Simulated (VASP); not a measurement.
**NaNbO3 (space group Pm-3m): computed properties**

Computed with PBEsol GGA, VASP's PBE PAW potentials (set 64) (plane waves; VASP 6.6.1).

```yaml
space_group: Pm-3m (221)
cell: a = b = c = 3.944 Å, α = β = γ = 90.00°
volume_per_atom: 12.27 Å^3/atom
band gap (over mesh and band path): 1.62 eV
smallest direct gap (over mesh and band path): 2.39 eV
band_edge_character: indirect, R to Γ
density: 4.44 g/cm³
optical Γ-point spectrum: 175i (×3), 115 (×3), 162 (×3), 534 (×3) cm⁻¹
```

```
CELL_PARAMETERS angstrom
      3.94370     0.00000     0.00000
      0.00000     3.94370     0.00000
      0.00000     0.00000     3.94370
ATOMIC_POSITIONS crystal
  Na 0.00000 0.00000 0.00000
  Nb 0.50000 0.50000 0.50000
  O  0.50000 0.50000 0.00000
  O  0.00000 0.50000 0.50000
  O  0.50000 0.00000 0.50000
```

The structure comes from a computed database's NaNbO3 entry (Pm-3m); how it stands against other phases isn't given here. It was relaxed first. Symmetry was kept, so distortions that lower it aren't found.
